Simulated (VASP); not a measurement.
Method: PBE GGA, VASP's PBE PAW potentials (set 64) (plane waves; VASP).

VASP ran on this input.

**POSCAR**
```
PbO2(110) slab
1.0
  3.4476588339   0.0000000000   0.0000000000
  0.0000000000   7.1889432270   0.0000000000
  0.0000000000   0.0000000000  26.1564517460
O Pb
12 6
direct
  0.0000000000   0.5000000000   0.3111351962
  0.0000000000   0.0000000000   0.4478653582
  0.5000000000   0.8148933380   0.3563598253
  0.5000000000   0.1851066620   0.3563598253
  1.0000000000   0.5000000000   0.4166112431
  0.0000000000   0.5000000000   0.5833887569
  0.5000000000   0.3038989533   0.5000000000
  0.5000000000   0.6961010467   0.5000000000
  0.0000000000   0.0000000000   0.5521346418
  0.5000000000   0.8148933380   0.6436401747
  0.5000000000   0.1851066620   0.6436401747
  0.0000000000   0.5000000000   0.6888648038
  1.0000000000   0.0000000000   0.3663769278
  0.5000000000   0.5000000000   0.3595045361
  0.0000000000   0.5000000000   0.5000000000
  0.5000000000   0.0000000000   0.5000000000
  0.0000000000   0.0000000000   0.6336230722
  0.5000000000   0.5000000000   0.6404954639
```

INCAR:
```
# general
SYSTEM  = PbO2(110) slab
PREC    = Normal
ENCUT   = 450
LREAL   = Auto
LASPH   = .TRUE.

# electronic loop
EDIFF   = 1E-5
NELM    = 100
NELMIN  = 4
ALGO    = Normal
LMAXMIX = 4

# smearing
ISMEAR  = 1
SIGMA   = 0.1

# functional
GGA     = PE

# ions
IBRION  = 2
NSW     = 120
ISIF    = 2
EDIFFG  = -0.03

# output
LWAVE   = .TRUE.
LCHARG  = .FALSE.

# other
LDIPOL  = .TRUE.
IDIPOL  = 3
DIPOL   = 0.5 0.5 0.5
```

File KPOINTS:
```
K-points
0
Gamma
  8 4 1
0 0 0
```

POTCAR, in this order: O Pb_d (PBE.64 set). Program: vasp_std.

Output

**OSZICAR**
```
...
DAV:   2    -0.938312875118E+02   -0.17280E-03   -0.18660E-03  3796   0.202E-01    0.238E-02
DAV:   3    -0.938312830309E+02    0.44809E-05   -0.49962E-05  2772   0.372E-02    0.150E-02
DAV:   4    -0.938312822627E+02    0.76820E-06   -0.13161E-05  1779   0.234E-02
   4 F= -.93831282E+02 E0= -.93835030E+02  d E =-.568693E-02
       N       E                     dE             d eps       ncg     rms          rms(c)
DAV:   1    -0.938297407955E+02    0.15422E-02   -0.21641E+00  2838   0.484E+00    0.250E-01
DAV:   2    -0.938347432069E+02   -0.50024E-02   -0.54669E-02  3772   0.107E+00    0.949E-02
DAV:   3    -0.938347802369E+02   -0.37030E-04   -0.11365E-03  4023   0.199E-01    0.562E-02
DAV:   4    -0.938348315395E+02   -0.51303E-04   -0.36894E-04  3996   0.949E-02    0.520E-02
DAV:   5    -0.938348261896E+02    0.53499E-05   -0.14538E-04  2864   0.609E-02    0.112E-02
DAV:   6    -0.938348353330E+02   -0.91434E-05   -0.38913E-05  2770   0.287E-02
   5 F= -.93834835E+02 E0= -.93838443E+02  d E =-.355307E-02
       N       E                     dE             d eps       ncg     rms          rms(c)
DAV:   1    -0.938305777250E+02    0.42485E-02   -0.27425E+00  2838   0.545E+00    0.285E-01
DAV:   2    -0.938369762465E+02   -0.63985E-02   -0.70444E-02  3733   0.122E+00    0.107E-01
DAV:   3    -0.938370274744E+02   -0.51228E-04   -0.14435E-03  4066   0.230E-01    0.630E-02
DAV:   4    -0.938371084343E+02   -0.80960E-04   -0.45831E-04  4052   0.106E-01    0.566E-02
DAV:   5    -0.938371137593E+02   -0.53250E-05   -0.18988E-04  3005   0.679E-02    0.129E-02
DAV:   6    -0.938371266818E+02   -0.12923E-04   -0.45192E-05  2932   0.306E-02    0.992E-03
DAV:   7    -0.938371278267E+02   -0.11449E-05   -0.27702E-06  1871   0.138E-02
   6 F= -.93837128E+02 E0= -.93840568E+02  d E =-.584556E-02
       N       E                     dE             d eps       ncg     rms          rms(c)
DAV:   1    -0.938083639799E+02    0.28763E-01   -0.10946E+01  2838   0.109E+01    0.584E-01
DAV:   2    -0.938368693415E+02   -0.28505E-01   -0.31661E-01  3752   0.273E+00    0.225E-01
DAV:   3    -0.938370301489E+02   -0.16081E-03   -0.59409E-03  4142   0.515E-01    0.132E-01
DAV:   4    -0.938374066150E+02   -0.37647E-03   -0.15887E-03  4268   0.230E-01    0.974E-02
DAV:   5    -0.938374759125E+02   -0.69298E-04   -0.63320E-04  4045   0.136E-01    0.287E-02
DAV:   6    -0.938375196104E+02   -0.43698E-04   -0.12704E-04  3364   0.536E-02    0.195E-02
DAV:   7    -0.938375226887E+02   -0.30783E-05   -0.85324E-06  1885   0.269E-02
   7 F= -.93837523E+02 E0= -.93840558E+02  d E =-.624043E-02
       N       E                     dE             d eps       ncg     rms          rms(c)
DAV:   1    -0.938301436809E+02    0.73759E-02   -0.31284E+00  2838   0.581E+00    0.299E-01
DAV:   2    -0.938377652552E+02   -0.76216E-02   -0.83227E-02  3828   0.131E+00    0.116E-01
DAV:   3    -0.938378327261E+02   -0.67471E-04   -0.15686E-03  4297   0.244E-01    0.680E-02
DAV:   4    -0.938379197879E+02   -0.87062E-04   -0.49814E-04  4279   0.123E-01    0.614E-02
DAV:   5    -0.938379290142E+02   -0.92263E-05   -0.21437E-04  3898   0.771E-02    0.137E-02
DAV:   6    -0.938379440105E+02   -0.14996E-04   -0.48887E-05  2875   0.324E-02    0.100E-02
DAV:   7    -0.938379447959E+02   -0.78542E-06   -0.23797E-06  1861   0.137E-02
   8 F= -.93837945E+02 E0= -.93841201E+02  d E =-.666253E-02
       N       E                     dE             d eps       ncg     rms          rms(c)
DAV:   1    -0.938364129322E+02    0.15311E-02   -0.17985E+00  2790   0.434E+00    0.262E-01
DAV:   2    -0.938406206396E+02   -0.42077E-02   -0.49162E-02  3454   0.905E-01    0.106E-01
DAV:   3    -0.938405992630E+02    0.21377E-04   -0.13143E-03  3903   0.194E-01    0.780E-02
DAV:   4    -0.938406508190E+02   -0.51556E-04   -0.47202E-04  3887   0.107E-01    0.487E-02
DAV:   5    -0.938406864449E+02   -0.35626E-04   -0.22406E-04  3062   0.886E-02    0.113E-02
DAV:   6    -0.938406964197E+02   -0.99748E-05   -0.63412E-05  3157   0.360E-02
   9 F= -.93840696E+02 E0= -.93844091E+02  d E =-.275162E-02
       N       E                     dE             d eps       ncg     rms          rms(c)
DAV:   1    -0.938290741880E+02    0.11612E-01   -0.54341E+00  2790   0.754E+00    0.462E-01
DAV:   2    -0.938420801699E+02   -0.13006E-01   -0.15136E-01  3441   0.158E+00    0.193E-01
DAV:   3    -0.938418871639E+02    0.19301E-03   -0.48910E-03  4034   0.373E-01    0.153E-01
DAV:   4    -0.938419202635E+02   -0.33100E-04   -0.15786E-03  3941   0.196E-01    0.853E-02
DAV:   5    -0.938421063932E+02   -0.18613E-03   -0.75254E-04  3583   0.158E-01    0.226E-02
DAV:   6    -0.938421469649E+02   -0.40572E-04   -0.18468E-04  3610   0.605E-02    0.138E-02
DAV:   7    -0.938421612218E+02   -0.14257E-04   -0.11311E-05  1968   0.227E-02    0.624E-03
DAV:   8    -0.938421710244E+02   -0.98026E-05   -0.47192E-06  1903   0.138E-02
  10 F= -.93842171E+02 E0= -.93845656E+02  d E =-.422623E-02
       N       E                     dE             d eps       ncg     rms          rms(c)
DAV:   1    -0.938417706958E+02    0.39053E-03   -0.19893E-01  2795   0.144E+00    0.878E-02
DAV:   2    -0.938422457239E+02   -0.47503E-03   -0.54582E-03  3564   0.305E-01    0.370E-02
DAV:   3    -0.938422579687E+02   -0.12245E-04   -0.16721E-04  3498   0.688E-02    0.295E-02
DAV:   4    -0.938422600349E+02   -0.20663E-05   -0.52855E-05  2340   0.384E-02
  11 F= -.93842260E+02 E0= -.93845751E+02  d E =-.431524E-02
       N       E                     dE             d eps       ncg     rms          rms(c)
DAV:   1    -0.938393435080E+02    0.29145E-02   -0.17743E+00  2790   0.413E+00    0.265E-01
DAV:   2    -0.938434635232E+02   -0.41200E-02   -0.48456E-02  3570   0.843E-01    0.103E-01
DAV:   3    -0.938434796715E+02   -0.16148E-04   -0.13396E-03  4035   0.197E-01    0.775E-02
DAV:   4    -0.938435338722E+02   -0.54201E-04   -0.43528E-04  3813   0.986E-02    0.482E-02
DAV:   5    -0.938436337994E+02   -0.99927E-04   -0.18285E-04  2930   0.695E-02    0.113E-02
DAV:   6    -0.938436519748E+02   -0.18175E-04   -0.47997E-05  2895   0.318E-02    0.721E-03
DAV:   7    -0.938436540061E+02   -0.20313E-05   -0.31983E-06  1820   0.993E-03
  12 F= -.93843654E+02 E0= -.93847125E+02  d E =-.139397E-02
       N       E                     dE             d eps       ncg     rms          rms(c)
DAV:   1    -0.938402950569E+02    0.33569E-02   -0.15375E+00  2790   0.385E+00    0.248E-01
DAV:   2    -0.938438474600E+02   -0.35524E-02   -0.41786E-02  3524   0.783E-01    0.952E-02
DAV:   3    -0.938438591676E+02   -0.11708E-04   -0.11133E-03  4036   0.183E-01    0.717E-02
DAV:   4    -0.938438904606E+02   -0.31293E-04   -0.37417E-04  3690   0.917E-02    0.453E-02
DAV:   5    -0.938439886019E+02   -0.98141E-04   -0.16286E-04  2889   0.652E-02    0.105E-02
DAV:   6    -0.938440059272E+02   -0.17325E-04   -0.40089E-05  2772   0.303E-02    0.666E-03
DAV:   7    -0.938440096419E+02   -0.37147E-05   -0.32474E-06  1836   0.104E-02
  13 F= -.93844010E+02 E0= -.93847463E+02  d E =-.174961E-02
       N       E                     dE             d eps       ncg     rms          rms(c)
DAV:   1    -0.938423918227E+02    0.16141E-02   -0.90234E-01  2790   0.319E+00    0.174E-01
DAV:   2    -0.938444355159E+02   -0.20437E-02   -0.23782E-02  3898   0.661E-01    0.727E-02
DAV:   3    -0.938444568034E+02   -0.21288E-04   -0.76517E-04  3954   0.134E-01    0.551E-02
DAV:   4    -0.938444591419E+02   -0.23384E-05   -0.16908E-04  3213   0.697E-02    0.315E-02
DAV:   5    -0.938445260346E+02   -0.66893E-04   -0.84206E-05  2806   0.494E-02    0.848E-03
DAV:   6    -0.938445360448E+02   -0.10010E-04   -0.21002E-05  2332   0.239E-02    0.514E-03
DAV:   7    -0.938445392370E+02   -0.31922E-05   -0.36078E-06  1821   0.118E-02
  14 F= -.93844539E+02 E0= -.93847945E+02  d E =-.529595E-03
```

**OUTCAR**
```
------------------------ aborting loop because EDIFF is reached ----------------------------------------
  FORCE on cell =-STRESS in cart. coord.  units (eV):
  Direction    XX          YY          ZZ          XY          YZ          ZX
  --------------------------------------------------------------------------------------
  Total       -7.7686512      0.8673083     -1.8912735      0.0000000      0.0000000      0.0000000
  in kB      -19.1994168      2.1434627     -4.6740865      0.0000000      0.0000000      0.0000000
  external PRESSURE =      -7.2433469 kB  Pullay stress =       0.0000000 kB
  volume of cell :      648.29
      direct lattice vectors                 reciprocal lattice vectors
     3.447658834  0.000000000  0.000000000     0.290051901  0.000000000  0.000000000
     0.000000000  7.188943227  0.000000000     0.000000000  0.139102503  0.000000000
     0.000000000  0.000000000 26.156451746     0.000000000  0.000000000  0.038231485
 POSITION                                       TOTAL-FORCE (eV/Angst)
 -----------------------------------------------------------------------------------
      3.44766      3.59447      8.12802         0.000000      0.000000      0.008316
      0.00000      0.00000     11.69054         0.000000      0.000000     -0.015434
      1.72383      5.85792      9.25128         0.000000      0.005456     -0.000833
      1.72383      1.33102      9.25128         0.000000     -0.005456     -0.000833
      0.00000      3.59447     10.88368         0.000000     -0.000000      0.001087
      0.00000      3.59447     15.27277         0.000000      0.000000     -0.001087
      1.72383      2.17832     13.07823         0.000000      0.001929     -0.000000
      1.72383      5.01062     13.07823         0.000000     -0.001929     -0.000000
      0.00000      0.00000     14.46592         0.000000      0.000000      0.015434
      1.72383      5.85792     16.90517         0.000000      0.005456      0.000833
      1.72383      1.33102     16.90517         0.000000     -0.005456      0.000833
      0.00000      3.59447     18.02843        -0.000000      0.000000     -0.008316
      0.00000      0.00000      9.54430         0.000000     -0.000000      0.001386
      1.72383      3.59447      9.39251         0.000000      0.000000     -0.019843
      0.00000      3.59447     13.07823         0.000000      0.000000     -0.000000
      1.72383      0.00000     13.07823         0.000000      0.000000     -0.000000
      0.00000      0.00000     16.61215         0.000000      0.000000     -0.001386
      1.72383      3.59447     16.76394         0.000000      0.000000      0.019843
 -----------------------------------------------------------------------------------
    total drift:                                0.000000      0.000000      0.000000
  FREE ENERGIE OF THE ION-ELECTRON SYSTEM (eV)
  ---------------------------------------------------
  free  energy   TOTEN  =       -93.8445392370 eV

  energy  without entropy=      -93.8547561339  energy(sigma->0) =      -93.84794487

 reached required accuracy - stopping structural energy minimisation
```
(Selected blocks of OUTCAR.)

**CONTCAR**
```
PbO2(110) slab
   1.00000000000000
     3.4476588338999998    0.0000000000000000    0.0000000000000000
     0.0000000000000000    7.1889432270000002    0.0000000000000000
     0.0000000000000000    0.0000000000000000   26.1564517459999983
  O               Pb
    12     6
Direct
     1.0000000000000000    0.5000000000000000    0.3107463434987255
     0.0000000000000000    0.0000000000000000    0.4469465219502299
     0.5000000000000000    0.8148519499806954    0.3536903299104569
     0.5000000000000000    0.1851480500193044    0.3536903299104569
     0.0000000000000000    0.5000000000000000    0.4160993545359168
     0.0000000000000000    0.5000000000000000    0.5839006454640833
     0.5000000000000000    0.3030101732537719    0.5000000000000000
     0.5000000000000000    0.6969898267462278    0.5000000000000000
     0.0000000000000000    0.0000000000000000    0.5530534780497701
     0.5000000000000000    0.8148519499806954    0.6463096700895431
     0.5000000000000000    0.1851480500193044    0.6463096700895431
     0.0000000000000000    0.5000000000000000    0.6892536565012747
     0.0000000000000000    0.0000000000000000    0.3648928852965258
     0.5000000000000000    0.5000000000000000    0.3590894988527162
     0.0000000000000000    0.5000000000000000    0.5000000000000000
     0.5000000000000000    0.0000000000000000    0.5000000000000000
     0.0000000000000000    0.0000000000000000    0.6351071147034744
     0.5000000000000000    0.5000000000000000    0.6409105011472838
```

File OUTCAR:
```
 val. band max:       -2.6413578187   @ k =   0.1250   0.0000   0.0000

 cond. band min:      -2.6122044324   @ k =   0.0000   0.0000   0.0000


 Fermi energy:        -2.6146743855

 k-point     1 :       0.0000    0.0000    0.0000
  band No.  band energies     occupation
      1     -21.0278      2.00000
      2     -21.0060      2.00000
      3     -20.8692      2.00000
      4     -20.5767      2.00000
      5     -20.1947      2.00000
      6     -20.0343      2.00000
      7     -20.0018      2.00000
      8     -19.5107      2.00000
      9     -19.5105      2.00000
     10     -19.1678      2.00000
     11     -19.0952      2.00000
     12     -18.6838      2.00000
     13     -18.5302      2.00000
     14     -18.5302      2.00000
     15     -18.4892      2.00000
     16     -18.4581      2.00000
     17     -18.3574      2.00000
     18     -18.3420      2.00000
     19     -18.3316      2.00000
     20     -18.3204      2.00000
     21     -18.3175      2.00000
     22     -18.2173      2.00000
     23     -18.1330      2.00000
     24     -18.0264      2.00000
     25     -17.9904      2.00000
     26     -17.8623      2.00000
     27     -17.8437      2.00000
     28     -17.7971      2.00000
     29     -17.7890      2.00000
     30     -17.7825      2.00000
     31     -17.6966      2.00000
     32     -17.6410      2.00000
     33     -17.6356      2.00000
     34     -17.6244      2.00000
     35     -17.5797      2.00000
     36     -17.5472      2.00000
     37     -17.5472      2.00000
     38     -17.5076      2.00000
     39     -17.2585      2.00000
     40     -16.7958      2.00000
     41     -16.5448      2.00000
     42     -16.0372      2.00000
     43     -10.5219      2.00000
     44      -9.5756      2.00000
     45      -8.7791      2.00000
     46      -8.3955      2.00000
     47      -7.6731      2.00000
     48      -5.9537      2.00000
     49      -5.9322      2.00000
     50      -5.8342      2.00000
     51      -5.7425      2.00000
...
```

At this cut-off the stress carries a Pulay error, which pulls relaxed volumes low. Unless said otherwise, spin-orbit coupling is left out, though it shifts the bands of the heavy elements here.

The cell is a thin slab with vacuum, built from PbO2 (rutile): (110) face.
